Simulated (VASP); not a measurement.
Given:

```
Se
1.0
    2.23850    -3.87719     0.00000
    2.23850     3.87719     0.00000
    0.00000     0.00000     5.05407
Se
3
Cartesian
  0.49603   0.85914   3.36938
  3.48494   0.00000   0.00000
  0.49603  -0.85914   1.68469
```

Computed with PBE GGA, VASP's PBE PAW potentials (set 64) (plane waves; VASP). Numerical set-up: 480 eV cut-off, 6×6×4 Γ-centred mesh, Gaussian smearing of 0.050 eV, potentials Se.

Without a dispersion term in the relaxation, distances and binding between the weakly bound layers, chains or molecules are unreliable, and so is what depends on them.

Each row applies one change to this cell, which was relaxed at other settings and keeps the small stress of the first row; at a fixed cut-off the stress holds a Pulay part, so it need not integrate to ΔE exactly. Stress is in GPa, positive when the cell is compressed; gaps are those on the k-mesh, and 0.00 means metallic.

| change | ΔE (meV/atom) | σxx | σyy | σzz | largest shear component, with its sign (GPa) | largest force (eV/Å) | gap (eV) |
|---|---|---|---|---|---|---|---|
| none | 0.0 | 0.08 | 0.08 | 0.09 | 0.00 | 0.001 | 0.97 |
| atom 1 (Se) moved by -0.200 Å along y | 45.6 | 2.27 | 4.02 | 4.68 | 1.80 | 1.573 | 0.86 |
| uniaxial strain of -0.5 % along y with the ions relaxed | 0.1 | 0.08 | 0.13 | 0.14 | 0.02 | 0.009 | 0.96 |
| atom 1 (Se) moved by -0.025 Å along x | 0.4 | 0.36 | 0.22 | 0.35 | -0.15 | 0.118 | 0.96 |
| uniaxial strain of -1.5 % along x with the ions relaxed | 0.5 | 0.24 | 0.13 | 0.27 | -0.04 | 0.007 | 0.94 |
| shear strain γ_xz = -0.5 % with the ions relaxed | 0.0 | 0.08 | 0.08 | 0.10 | 0.07 | 0.001 | 0.96 |
| isotropic strain of +2.0 % | 13.9 | -1.95 | -1.95 | -3.45 | 0.00 | 0.527 | 0.92 |
| uniaxial strain of -0.5 % along x | 0.2 | 0.32 | 0.20 | 0.33 | -0.08 | 0.061 | 0.96 |
| uniaxial strain of +0.5 % along y with the ions relaxed | -0.1 | 0.08 | 0.02 | 0.04 | -0.02 | 0.007 | 0.98 |

Failed runs are left out, and for metals the shear rows, which the mesh's noise covers.

The compound is Se in the trig structure.
